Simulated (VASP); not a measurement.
# ZrIr2 (P1) in VASP: further runs, part 2 of 2

VASP 6.6.1.

### 4 Single point, PBE

Contents of INCAR:

```
SYSTEM = ZrIr2
ALGO = Fast ; EDIFF = 1E-6
ENCUT = 520 ; GGA = PE
ISIF = 2 ; ISMEAR = -1
LASPH = .True. ; LCHARG = .True.
LELF = .True. ; LREAL = .False.
LVHAR = .True. ; LWAVE = .False.
NBANDS = 39 ; NELM = 80
PREC = Accurate ; SIGMA = 0.1
```

Contents of KPOINTS:

```
k-points
0
Gamma
  4 4 4
  0 0 0
```

Contents of POSCAR:

```
ZrIr2
1.0
    0.0025510000      3.5811160000      3.5828170000
    3.5848550000      0.0042190000      3.5811500000
    3.5934960000      3.5880890000     -0.0044220000
Zr Ir
2 4
Direct
    0.0199739622      0.9945633716      1.0010559553
    0.2429289777      0.2790139363      0.2385411820
    0.6163913901      0.6294901738      0.6255737000
    0.1443118543      0.6270353584      0.6064311803
    0.6123982502      0.6066902320      0.1466725607
    0.6295502005      0.1503668268      0.6386980107
```

Potentials or basis: VASP PAW PBE potentials, release 64 (Zr_sv, Ir).

Started as:

```sh
> cat potpaw_PBE.64/Zr_sv/POTCAR potpaw_PBE.64/Ir/POTCAR > POTCAR
> mpirun -np 1 vasp_std > vasp.out
```

OUTCAR:

```text
SYSTEM = ZrIr2
   EDIFF = 1E-6
   ENCUT = 520
   GGA = PE
   ISIF = 2
   ISMEAR = -1
   LASPH = .True.
   LREAL = .False.
   NELM = 80
   PREC = Accurate

 ion  position               nearest neighbor table
   1  0.020  0.995  0.001-   5 2.88   4 2.89   3 2.89   6 2.92   2 2.96   5 2.96   6 2.98   4 3.00
                             3 3.02   4 3.03   3 3.05   2 3.09   6 3.10   5 3.12   2 3.17   2 3.22
   2  0.243  0.279  0.239-   5 2.82   6 2.88   4 2.89   3 2.89   5 2.93   6 2.93   3 2.95   4 2.95
                             1 2.96   4 3.03   3 3.05   1 3.09   5 3.11   6 3.12   1 3.17   1 3.22
   3  0.616  0.629  0.626-   6 2.36   4 2.45   5 2.50   5 2.58   4 2.62   6 2.71   1 2.89   2 2.89
                             2 2.95   1 3.02   2 3.05   1 3.05
   4  0.144  0.627  0.606-   5 2.36   6 2.44   3 2.45   3 2.62   6 2.63   5 2.72   2 2.89   1 2.89
                             2 2.95   1 3.00   1 3.03   2 3.03
   5  0.612  0.607  0.147-   4 2.36   6 2.41   3 2.50   3 2.58   6 2.67   4 2.72   2 2.82   1 2.88
                             2 2.93   1 2.96   2 3.11   1 3.12
   6  0.630  0.150  0.639-   3 2.36   5 2.41   4 2.44   4 2.63   5 2.67   3 2.71   2 2.88   1 2.92
                             2 2.93   1 2.98   1 3.10   2 3.12

  LATTYP: Found a triclinic cell.
 ALAT       =     8.7729762385
 B/A-ratio  =     0.5778618823
[... 203 lines left out ...]
  band No.  band energies     occupation
      1     -37.7063      2.00000
      2     -37.5467      2.00000
      3     -16.0589      2.00000
      4     -15.9071      2.00000
      5     -15.8464      2.00000
      6     -15.6048      2.00000
[... 997 lines left out ...]
     38      14.6601      0.00000
     39      14.9681      0.00000

 [... further k-points ...]

------------------------ aborting loop because EDIFF is reached ----------------------------------------

  FORCE on cell =-STRESS in cart. coord.  units (eV):
  Direction    XX          YY          ZZ          XY          YZ          ZX
  --------------------------------------------------------------------------------------
  -------------------------------------------------------------------------------------
  Total       22.8334824     21.4707064     22.9957153     -0.2454191      0.3109895      0.1921637
  in kB      397.0424342    373.3456577    399.8634380     -4.2674956      5.4076741      3.3414592
  external PRESSURE =     390.0838433 kB  Pullay stress =       0.0000000 kB

 VOLUME and BASIS-vectors are now :
 -----------------------------------------------------------------------------
  energy-cutoff  :      520.00
  volume of cell :       92.14
      direct lattice vectors                 reciprocal lattice vectors
     0.002551000  3.581116000  3.582817000    -0.139457071  0.139839066  0.139436605
     3.584855000  0.004219000  3.581150000     0.139693651 -0.139732157  0.139566353
     3.593496000  3.588089000 -0.004422000     0.139021797  0.139296883 -0.139329734

 POSITION                                       TOTAL-FORCE (eV/Angst)
 -----------------------------------------------------------------------------------
      3.56921      0.07951      3.63324         0.527699     -0.969440     -0.058994
      1.85804      1.72704      1.86851        -0.576394      0.867729     -0.698784
      4.50620      4.45464      4.45995         2.900950      1.429970      3.794131
      4.42741      2.69537      2.75987         3.836968     -2.768380     -3.415179
      2.70353      2.72190      4.36611        -3.215282     -2.089643      4.182754
      2.83581      4.54683      2.79122        -3.473941      3.529765     -3.803928
 -----------------------------------------------------------------------------------
    total drift:                               -0.000291     -0.000249      0.002804

  FREE ENERGIE OF THE ION-ELECTRON SYSTEM (eV)
  ---------------------------------------------------
  free  energy   TOTEN  =       -54.7820289037 eV

  energy  without entropy=      -54.6178088777  energy(sigma->0) =      -54.69991889
```

stdout:

```text
POSCAR found type information on POSCAR ZrIr
 POSCAR found :  2 types and       6 ions
 scaLAPACK will be used
 LDA part: xc-table for (Slater+PW92), standard interpolation
 POSCAR, INCAR and KPOINTS ok, starting setup
 FFT: planning ... GRIDC
 FFT: planning ... GRID_SOFT
 FFT: planning ... GRID
 WAVECAR not read
 entering main loop
WARNING in EDDRMM: call to ZHEGV failed, returncode =   6  3     11
WARNING in EDDRMM: call to ZHEGV failed, returncode =   6  3     30
WARNING in EDDRMM: call to ZHEGV failed, returncode =   6  3     21
WARNING in EDDRMM: call to ZHEGV failed, returncode =   6  3     28
WARNING in EDDRMM: call to ZHEGV failed, returncode =   6  3     21
WARNING in EDDRMM: call to ZHEGV failed, returncode =   6  3     23
WARNING in EDDRMM: call to ZHEGV failed, returncode =   6  3     20
WARNING in EDDRMM: call to ZHEGV failed, returncode =   6  3     15
```

Run time: 5 min. Hardware: 1 thread of Intel Xeon Platinum 8488C (Sapphire Rapids), shared host; peak memory 0.3 GiB.

Results:

- Free energy: -54.7820 eV
- Pressure: 39.0 GPa
- Largest force: 6.245 eV/Å
- Band gap on the k mesh: none (metal or under the smearing width)

Forces in eV/Å, atoms in the order of the input:
```
Zr   0.528 -0.969 -0.059
Zr  -0.576  0.868 -0.699
Ir   2.901  1.430  3.794
Ir   3.837 -2.768 -3.415
Ir  -3.215 -2.090  4.183
Ir  -3.474  3.530 -3.804
```

Stress tensor (GPa, compression positive):
```
39.70 -0.43  0.33
-0.43 37.33  0.54
 0.33  0.54 39.99
```

Levels at points of the mesh, in eV from the Fermi level:
```
           k point  band 27  band 28  band 29  band 30  band 31  band 32  band 33  band 34
(0.00, 0.00, 0.00)    -1.02    -0.95    -0.83    -0.77    -0.63     1.04     1.56     1.77
(0.50, 0.00, 0.00)    -1.15    -0.82    -0.66     0.14     0.28     0.47     0.60     0.91
(0.00, 0.50, 0.00)    -1.29    -0.68    -0.64    -0.14    -0.05     0.57     0.68     0.92
(0.50, 0.50, 0.00)    -1.53    -1.38    -0.89    -0.65    -0.31     0.21     1.42     1.58
(0.00, 0.00, 0.50)    -1.17    -0.84    -0.61     0.00     0.25     0.35     0.67     1.01
(0.50, 0.00, 0.50)    -1.26    -1.05    -0.92    -0.80    -0.33     0.09     1.44     1.69
(0.00, 0.50, 0.50)    -1.57    -1.37    -0.82    -0.70    -0.25     0.13     1.35     1.57
(0.50, 0.50, 0.50)    -1.23    -0.96    -0.70     0.02     0.16     0.41     0.61     1.02
```

Caveat: the k mesh is coarse (spacing up to 0.38 Å⁻¹), so the values aren't converged; the pressure on the cell as given is tens of GPa; forces of over 1 eV/Å show positions far from the minimum, so gaps and moduli don't describe the material at rest. The run has no spin-orbit coupling, so splittings on Ir are missing.
